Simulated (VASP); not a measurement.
Data:

```yaml
crystal:
  lattice:
    - [3.94255, 0.00000, 0.00000]
    - [0.00000, 3.94255, 0.00000]
    - [0.00000, 0.00000, 3.94255]
  atoms:
    - { symbol: Sr, position: [0.00000, 0.00000, 0.00000] }
    - { symbol: Ti, position: [0.50000, 0.50000, 0.50000] }
    - { symbol: O, position: [0.50000, 0.00000, 0.50000] }
    - { symbol: O, position: [0.00000, 0.50000, 0.50000] }
    - { symbol: O, position: [0.50000, 0.50000, 0.00000] }
```

These are PBE GGA, VASP's PBE PAW potentials (set 64) (plane waves; VASP) values and carry that method's errors. Run with 600 eV cut-off, 8×8×8 Γ-centred mesh, Gaussian smearing of 0.050 eV, potentials Sr_sv Ti_sv O.

Each row applies one change to this cell, which was relaxed at other settings and keeps the small stress of the first row; at a fixed cut-off the stress holds a Pulay part, so it need not integrate to ΔE exactly. Stress is in GPa, positive when the cell is compressed; gaps are those on the k-mesh, and 0.00 means metallic.

```csv
change,ΔE (meV/atom),σxx,σyy,σzz,"largest shear component, with its sign (GPa)",largest force (eV/Å),gap (eV)
none,0.0,-0.34,-0.34,-0.34,0.00,0.000,1.80
shear strain γ_xy = +0.5 %,0.1,-0.36,-0.36,-0.36,-0.55,0.000,1.79
shear strain γ_xy = -0.5 %,0.1,-0.35,-0.35,-0.35,0.55,0.000,1.79
shear strain γ_xy = +1.0 %,0.4,-0.35,-0.35,-0.35,-1.09,0.000,1.78
shear strain γ_xy = -1.0 %,0.4,-0.34,-0.34,-0.34,1.09,0.000,1.78
shear strain γ_xy = +1.5 %,0.9,-0.34,-0.34,-0.35,-1.64,0.000,1.77
shear strain γ_xy = -1.5 %,0.9,-0.34,-0.34,-0.35,1.64,0.000,1.77
shear strain γ_xy = +2.0 %,1.7,-0.31,-0.31,-0.32,-2.19,0.000,1.76
shear strain γ_xy = -2.0 %,1.7,-0.32,-0.32,-0.33,2.19,0.000,1.76
shear strain γ_xy = +2.5 %,2.6,-0.30,-0.30,-0.32,-2.74,0.000,1.74
shear strain γ_xy = -2.5 %,2.6,-0.30,-0.30,-0.32,2.74,0.000,1.74
shear strain γ_xy = +3.0 %,3.8,-0.28,-0.28,-0.31,-3.29,0.000,1.73
shear strain γ_xy = -3.0 %,3.8,-0.28,-0.28,-0.31,3.29,0.000,1.73
```

Failed runs are left out, and for metals the shear rows, which the mesh's noise covers.

The compound is SrTiO3 in the cubic perovskite structure, the ideal cubic form; the compound is cubic at room temperature and distorts at low temperature.
